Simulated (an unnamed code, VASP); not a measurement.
**BPWSeS (an interface model): VASP beside the unnamed code**

The input INCAR:

```
PREC     = Accurate       # precision mode
ENCUT    = 520            # plane-wave cutoff, eV
EDIFF    = 1E-6           # SCF threshold, eV
ISMEAR   = 0              # smearing method
SIGMA    = 0.04           # smearing width, eV
LREAL    = False          # projectors in reciprocal space
LASPH    = True           # aspherical terms in the spheres
NELM     = 100            # most SCF steps
ALGO     = Normal         # electronic algorithm
ISIF     = 2              # what is computed and relaxed
LWAVE    = False          # write WAVECAR
LCHARG   = False          # write CHGCAR
LDIPOL   = True         
IDIPOL   = 3            
DIPOL    = 0.5 0.5 0.514
GGA      = PS             # functional
IVDW     = 13             # dispersion correction
IBRION   = 2              # ionic algorithm
NSW      = 90             # ionic steps
EDIFFG   = -0.006         # ionic threshold
```

Contents of KPOINTS:

```
regular mesh
0
Gamma
  12 12 1
```

File POSCAR:

```
BPWSeS
1.0
    3.1955473596      0.0000000000      0.0000000000
   -1.5977736798      2.7674251843      0.0000000000
    0.0000000000      0.0000000000     21.4000000000
S W Se B P
1 1 1 1 1
Selective dynamics
Direct
    0.6666670000      0.3333330000      0.3504672897  F F T
    0.3333330000      0.6666670000      0.4219626168  T T T
    0.6666670000      0.3333330000      0.5000000000  T T T
    0.3333330000      0.6666670000      0.6495327103  F F T
    0.0000000000      0.0000000000      0.6495327103  T T T
```

Input for the unnamed code:

```yaml
crystal:
  lattice:
    - [3.1955473596, 0.0, 0.0]
    - [-1.5977736798, 2.7674251843, 0.0]
    - [0.0, 0.0, 21.4]
  atoms:
    - { symbol: S, position: [0.666667, 0.333333, 0.3504672897] }
    - { symbol: W, position: [0.333333, 0.666667, 0.4219626168] }
    - { symbol: Se, position: [0.666667, 0.333333, 0.5] }
    - { symbol: B, position: [0.333333, 0.666667, 0.6495327103] }
    - { symbol: P, position: [0.0, 0.0, 0.6495327103] }
basis:
  ecutwfc: 420
kpoints:
  mp_grid: { grid: [12, 12, 1] }
hamiltonian:
  xc: pbesol
  dispersion: d4
  pseudopotentials: { kind: paw, paw: { folder: soft_1 } }
scf:
  occupations: { method: gaussian, width: 0.04 }
  n_extra_bands: 7
  max_iter: 160
output:
  forces: true
  eigenvalues: true
relax:
  adjacent_minimum: "off"
  f_tol: 0.006
  max_steps: 70
  constraints: [{ sites: [0, 3], fix: xy }]
efield:
  axis: 3
  dipole_correction: true
```

Alike in both runs: task relaxation of the atoms; functional PBEsol; dispersion D4; k mesh 12 × 12 × 1; occupations gaussian, width 0.04 eV; no spin polarisation.

|  | VASP | unnamed code |
| --- | --- | --- |
| version | VASP 6.6.1 | unnamed code |
| potentials or method | VASP PAW PBE potentials, release 64 (S, W_sv, Se, B, P) | scalar-relativistic, plane waves, PAW |
| plane-wave cutoff (eV) | 520 | 420 |
| valence electrons in the cell | 34 | 44 |

The unnamed code gave:

| Quantity | Value |
| --- | --- |
| gap on the k mesh at the Fermi level, each at its own relaxed structure (eV) | 0.41 |
| energy change over the relaxation (meV/atom) | -3 |

Estimate VASP's values.

gap on the k mesh at the Fermi level, each at its own relaxed structure (eV): 0.42; energy change over the relaxation (meV/atom): -3.

The two sets of potentials don't hold the same shells in valence. The unnamed code warned: «pseudo_functional_mismatch».

Caveats: spin-orbit coupling is left out, which moves the levels of the heavy elements.

How long it took:

- unnamed code: 29 s of wall time on 2 threads of an Intel Xeon 6975P-C (Granite Rapids), started by `dft run input.yaml --threads 2 --pin off --max-ram 5120MiB --backend cpu --events-out ev --progress --plain --runs-dir out`.

Each run was timed once on a shared host, so it is rough. The unnamed code's time covers its whole relaxation, of 6 steps. The unnamed code was a development build. These times show the scale of the cost.
